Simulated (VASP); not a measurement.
Method: modified Becke-Johnson potential (mBJ), VASP's PBE PAW potentials (set 64) (plane waves; VASP).

The input files of a VASP run:

**POSCAR**
```
GaP
1
    5.3101782864     0.0000000000     0.0000000000
    0.0000000000     3.7700709637     0.0000000000
    0.0000000000     0.0000000000     3.8963634401
Ga P
2 2
Direct
  0.0026550550   0.0000000000   0.0000000000
  0.5026550550   0.5000000000   0.5000000000
  0.2473449450   0.0000000000   0.5000000000
  0.7473449450   0.5000000000   0.0000000000
```

**KPOINTS_OPT**
```
k-points along high-symmetry lines
15
Line-mode
Reciprocal
  0.000000   0.000000   0.000000 ! GAMMA
  0.500000   0.500000   0.000000 ! S

  0.000000   0.000000   0.000000 ! GAMMA
  0.000000   0.000000   0.500000 ! Z

  0.000000   0.000000   0.000000 ! GAMMA
  0.500000   0.000000   0.000000 ! X

  0.000000   0.000000   0.000000 ! GAMMA
  0.000000   0.500000   0.000000 ! Y

  0.000000   0.000000   0.000000 ! GAMMA
  0.500000   0.000000   0.500000 ! U

  0.000000   0.000000   0.000000 ! GAMMA
  0.000000   0.500000   0.500000 ! T

  0.500000   0.500000   0.000000 ! S
  0.500000   0.500000   0.500000 ! R

  0.000000   0.000000   0.500000 ! Z
  0.500000   0.500000   0.500000 ! R
```

File KPOINTS:
```
Automatic mesh
0
Gamma
  4 6 6
0 0 0
```

INCAR:
```
LWAVE = .FALSE.
ALGO = Normal
METAGGA = MBJ
SYSTEM = GaP
NELM = 200   ! most electronic steps
PREC = Accurate
LASPH = .TRUE.   ! aspherical one-centre terms
ENCUT = 400   ! plane-wave cut-off (eV)
LCHARG = .FALSE.
ISMEAR = 0   ! Gaussian
ISIF = 0
SIGMA = 0.05   ! width (eV)
LMIXTAU = .TRUE.
LMAXMIX = 4
EDIFF = 1E-6
LREAL = .FALSE.
LORBIT = 11
```

POTCAR, in this order: Ga_d P (PBE.64 set). Program: vasp_std. Read from the step before: WAVECAR.

The run wrote:

**OSZICAR**
```
       N       E                     dE             d eps       ncg     rms          rms(c)
DAV:   1     0.260935823599E+03    0.26094E+03   -0.48261E+00  2790   0.321E+01    0.198E+00
DAV:   2     0.260787268308E+03   -0.14856E+00   -0.29672E+00  2454   0.145E+01    0.485E+00
DAV:   3     0.260932205039E+03    0.14494E+00   -0.14782E-01  2474   0.361E+00    0.431E+00
DAV:   4     0.262160332529E+03    0.12281E+01   -0.18110E-01  2982   0.477E+00    0.244E+00
DAV:   5     0.262613608194E+03    0.45328E+00   -0.14656E-01  2136   0.282E+00    0.160E+00
DAV:   6     0.262948303504E+03    0.33470E+00   -0.27623E-02  2160   0.108E+00    0.813E-01
DAV:   7     0.263124668427E+03    0.17636E+00   -0.67418E-03  2334   0.651E-01    0.288E-01
DAV:   8     0.263128045140E+03    0.33767E-02   -0.46640E-03  2166   0.465E-01    0.169E-01
DAV:   9     0.263012606643E+03   -0.11544E+00   -0.27011E-03  2274   0.505E-01    0.494E-02
DAV:  10     0.263013722378E+03    0.11157E-02   -0.14306E-04  2500   0.811E-02    0.522E-02
DAV:  11     0.263015391537E+03    0.16692E-02   -0.47480E-06  2250   0.142E-02    0.530E-02
DAV:  12     0.263015897641E+03    0.50610E-03   -0.45149E-06  2072   0.319E-02    0.639E-02
DAV:  13     0.263000936403E+03   -0.14961E-01   -0.21241E-04  3038   0.231E-01    0.177E-01
DAV:  14     0.262979642622E+03   -0.21294E-01   -0.24674E-04  2326   0.160E-01    0.229E-01
DAV:  15     0.262982972889E+03    0.33303E-02   -0.10534E-04  2578   0.110E-01    0.108E-01
DAV:  16     0.262987950400E+03    0.49775E-02   -0.32799E-05  2960   0.561E-02    0.264E-02
DAV:  17     0.262987356101E+03   -0.59430E-03   -0.27133E-06  1786   0.197E-02    0.319E-02
DAV:  18     0.262988006945E+03    0.65084E-03   -0.92791E-07  1200   0.105E-02    0.210E-02
DAV:  19     0.262988336259E+03    0.32931E-03   -0.34536E-06  1866   0.209E-02    0.153E-03
DAV:  20     0.262988727363E+03    0.39110E-03   -0.74186E-07  1176   0.848E-03    0.476E-03
DAV:  21     0.262988392006E+03   -0.33536E-03   -0.15065E-07  1128   0.401E-03    0.418E-03
DAV:  22     0.262987834171E+03   -0.55784E-03   -0.89665E-08  1128   0.383E-03    0.210E-03
DAV:  23     0.262987934746E+03    0.10058E-03   -0.43524E-08  1122   0.221E-03    0.127E-03
DAV:  24     0.262987960421E+03    0.25675E-04   -0.34713E-08  1116   0.152E-03    0.322E-04
DAV:  25     0.262988021226E+03    0.60804E-04   -0.74196E-09  1104   0.105E-03    0.539E-05
DAV:  26     0.262987995521E+03   -0.25705E-04   -0.19982E-09  1116   0.436E-04    0.115E-04
DAV:  27     0.262988010550E+03    0.15029E-04   -0.62999E-10  1116   0.340E-04    0.685E-05
DAV:  28     0.262988044742E+03    0.34192E-04   -0.56252E-10  1128   0.333E-04    0.668E-05
DAV:  29     0.262988055258E+03    0.10517E-04   -0.29836E-10  1104   0.194E-04    0.251E-05
DAV:  30     0.262988059959E+03    0.47001E-05   -0.73474E-11  1128   0.885E-05    0.219E-05
DAV:  31     0.262988060527E+03    0.56807E-06   -0.33381E-11  1104   0.604E-05
   1 F= 0.26298806E+03 E0= 0.26298806E+03  d E =-.296987E-14
       N       E                     dE             ncg
       N       E                     dE             ncg
       N       E                     dE             ncg
```

File OUTCAR:
```
------------------------ aborting loop because EDIFF is reached ----------------------------------------
  volume of cell :       78.00
      direct lattice vectors                 reciprocal lattice vectors
     5.310178286  0.000000000  0.000000000     0.188317594  0.000000000  0.000000000
     0.000000000  3.770070964  0.000000000     0.000000000  0.265246997  0.000000000
     0.000000000  0.000000000  3.896363440     0.000000000  0.000000000  0.256649570
  FREE ENERGIE OF THE ION-ELECTRON SYSTEM (eV)
  ---------------------------------------------------
  free  energy   TOTEN  =       262.9880605266 eV

  energy  without entropy=      262.9880605266  energy(sigma->0) =      262.98806053

     CMBJ =    1.0000

     CMBJA=   -0.0120

     CMBJB=    1.0230

     CMBJE=    0.5000

    CMBJ =    1.2199

 total charge

# of ion       s       p       d       tot
------------------------------------------
    1        0.748   0.745  10.032  11.525
    2        0.748   0.745  10.032  11.525
    3        0.993   1.608   0.000   2.601
    4        0.993   1.608   0.000   2.601
--------------------------------------------------
tot          3.482   4.707  20.064  28.252
```
(Selected blocks of OUTCAR.)

OUTCAR:
```
 val. band max:        5.0105542240   @ k =   0.0000   0.0000   0.0000

 cond. band min:       6.9745852888   @ k =   0.0000   0.0000   0.0000


 Fermi energy:         5.2601231181

 k-point     1 :       0.0000    0.0000    0.0000
  band No.  band energies     occupation
      1      -9.9122      2.00000
      2      -9.7850      2.00000
      3      -9.7772      2.00000
      4      -9.7764      2.00000
      5      -9.7170      2.00000
      6      -9.7024      2.00000
      7      -9.6623      2.00000
      8      -9.6234      2.00000
      9      -9.6185      2.00000
     10      -9.5942      2.00000
     11      -7.6300      2.00000
     12      -4.5361      2.00000
     13      -1.5327      2.00000
     14       1.9460      2.00000
     15       2.3629      2.00000
     16       4.7248      2.00000
     17       4.9799      2.00000
     18       5.0106      2.00000
     19       6.9746      0.00000
     20       7.5700      0.00000
     21       8.0878      0.00000
     22       9.3337      0.00000

 k-point     2 :       0.2500    0.0000    0.0000
  band No.  band energies     occupation
      1      -9.8967      2.00000
      2      -9.8027      2.00000
      3      -9.7754      2.00000
      4      -9.7667      2.00000
      5      -9.7275      2.00000
      6      -9.7139      2.00000
      7      -9.6559      2.00000
      8      -9.6281      2.00000
      9      -9.6149      2.00000
     10      -9.5978      2.00000
     11      -7.3442      2.00000
     12      -5.3605      2.00000
     13      -0.4158      2.00000
     14       2.2229      2.00000
     15       2.6321      2.00000
     16       3.6826      2.00000
     17       4.0770      2.00000
     18       4.4097      2.00000
     19       7.0921      0.00000
     20       8.2040      0.00000
     21       8.6512      0.00000
     22       9.4996      0.00000

 k-point     3 :       0.5000    0.0000    0.0000
  band No.  band energies     occupation
      1      -9.8546      2.00000
...
```

mBJ is a potential without an energy functional, so only the levels count.

The compound is GaP in the zinc blende structure. This cell stands for a (110) film held at an in-plane strain of -2 % and -2 %, run as a bulk crystal without vacuum. It holds two primitive cells, so an X point of the zinc blende zone folds onto Γ: both band edges at Γ here don't show that the gap is direct.
